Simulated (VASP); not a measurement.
Here is the system:

```xyz
4
Lattice="3.7922 0.0000 0.0000 0.0000 3.7922 0.0000 0.0000 0.0000 3.7922" Properties=species:S:1:pos:R:3 pbc="T T T"
N      0.0000     0.0000     0.0000
Cu     1.8961     0.0000     0.0000
Cu     0.0000     0.0000     1.8961
Cu     0.0000     1.8961     0.0000
```

Method: r2SCAN meta-GGA, VASP's PBE PAW potentials (set 64) (plane waves; VASP). Numerical set-up: 520 eV cut-off, 7×7×7 Γ-centred mesh, tetrahedra with Blöchl corrections, potentials N Cu.

**Question.** Give the energies of bands 9 to 22 at the high-symmetry points, in eV from the valence-band maximum.

**Answer.** 
```json
[
 {"band": "9", "Γ": "-3.63", "X": "-3.43", "M": "-3.14", "R": "-3.11"},
 {"band": "10", "Γ": "-3.63", "X": "-3.01", "M": "-3.10", "R": "-3.11"},
 {"band": "11", "Γ": "-2.57", "X": "-2.65", "M": "-3.03", "R": "-3.11"},
 {"band": "12", "Γ": "-2.57", "X": "-2.63", "M": "-3.03", "R": "-2.31"},
 {"band": "13", "Γ": "-2.50", "X": "-2.59", "M": "-2.60", "R": "-2.31"},
 {"band": "14", "Γ": "-2.50", "X": "-2.50", "M": "-2.58", "R": "-2.00"},
 {"band": "15", "Γ": "-2.50", "X": "-2.50", "M": "-2.45", "R": "-2.00"},
 {"band": "16", "Γ": "-1.98", "X": "-2.30", "M": "-2.28", "R": "-2.00"},
 {"band": "17", "Γ": "-1.98", "X": "-1.98", "M": "-1.14", "R": "0.00"},
 {"band": "18", "Γ": "-1.98", "X": "-1.51", "M": "-1.14", "R": "0.00"},
 {"band": "19", "Γ": "-1.90", "X": "-1.51", "M": "-0.75", "R": "0.00"},
 {"band": "20", "Γ": "1.19", "X": "1.85", "M": "0.27", "R": "0.95"},
 {"band": "21", "Γ": "5.72", "X": "3.57", "M": "4.02", "R": "0.95"},
 {"band": "22", "Γ": "5.72", "X": "7.37", "M": "5.19", "R": "0.95"}
]
```

The gap is indirect, 0.27 eV, from the valence maximum at R to the conduction minimum at M.

The structure was generated: Cu3N was put into the ReO3 type (Pm-3m), which need not be its known phase. It was relaxed first, which changed the volume by +23 %.
